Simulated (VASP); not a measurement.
Method: PBE GGA, VASP's PBE PAW potentials (set 64) (plane waves; VASP).

Input for VASP

POSCAR:
```
Zn8S8
7.6938330
  0.0000000000   0.7071067829   0.7071067829
  0.7071067829   0.0000000000   0.7071067829
  0.7071067829   0.7071067829   0.0000000000
Zn S
8 8
direct
  0.0000000000   0.0000000000   0.0000000000
  0.0000000000   0.0000000000   0.5000000000
  0.0000000000   0.5000000000   0.0000000000
  0.0000000000   0.5000000000   0.5000000000
  0.5000000000   0.0000000000   0.0000000000
  0.5000000000   0.0000000000   0.5000000000
  0.5000000000   0.5000000000   0.0000000000
  0.5000000000   0.5000000000   0.5000000000
  0.1250000000   0.1250000000   0.1250000000
  0.1250000000   0.1250000000   0.6250000000
  0.1250000000   0.6250000000   0.1250000000
  0.1250000000   0.6250000000   0.6250000000
  0.6250000000   0.1250000000   0.1250000000
  0.6250000000   0.1250000000   0.6250000000
  0.6250000000   0.6250000000   0.1250000000
  0.6250000000   0.6250000000   0.6250000000
```

INCAR:
```
ALGO = Normal
EDIFF = 1E-6
ENCUT = 400
GGA = PE
ISMEAR = 0
LASPH = .True.
LCHARG = .False.
LMAXMIX = 4
LREAL = Auto
LWAVE = .True.
NELM = 100
PREC = Accurate
SIGMA = 0.05
SYSTEM = Zn8S8
```

KPOINTS:
```
Automatic
0
gamma
  4 4 4
0 0 0
```

POTCAR, in this order: Zn S (PBE.64 set). Program: vasp_std.

**Question.** What will the output report for the number of irreducible k-points (NKPTS), largest plane-wave count, number of space-group operations, FFT grid (NGX, NGY, NGZ)?

**Answer.** 
```
Item                                          Result
--------------------------------------  ------------
number of irreducible k-points (NKPTS)             8
largest plane-wave count                        5900
number of space-group operations                  24
FFT grid (NGX, NGY, NGZ)                50 × 50 × 50
```

The cell is a supercell.
